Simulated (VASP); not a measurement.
Data:

```
CrTe
1.0
    3.43817     0.00000     0.00000
    0.00000     3.43817     0.00000
    0.00000     0.00000     3.43817
Cr Te
1 1
Direct
  0.00000   0.00000   0.00000
  0.50000   0.50000   0.50000
```
Starting moments (μB, in the order of the record's atoms Cr Te): 3.6 -0.2.

All values below come from PBEsol GGA, VASP's PBE PAW potentials (set 64) (plane waves; VASP). Settings: 400 eV cut-off, 12×12×12 Γ-centred mesh, tetrahedra with Blöchl corrections, potentials Cr_pv Te.

Task: The job: CrTe (relaxed from the CsCl type structure, space group Pm-3m), 2 atoms, PBEsol, static run, 400 eV, 12×12×12 Γ-centred mesh. Roughly how much core time does it take on a busy server core?

Result: About 30 core-seconds (one run on a shared machine, a rough figure). It had 84 irreducible k-points, 15 bands, up to 756 plane waves and 21 electronic steps.

The structure was generated: CrTe was put into the CsCl type type (Pm-3m), which need not be its known phase. It was relaxed first, which changed the volume by -13 %.
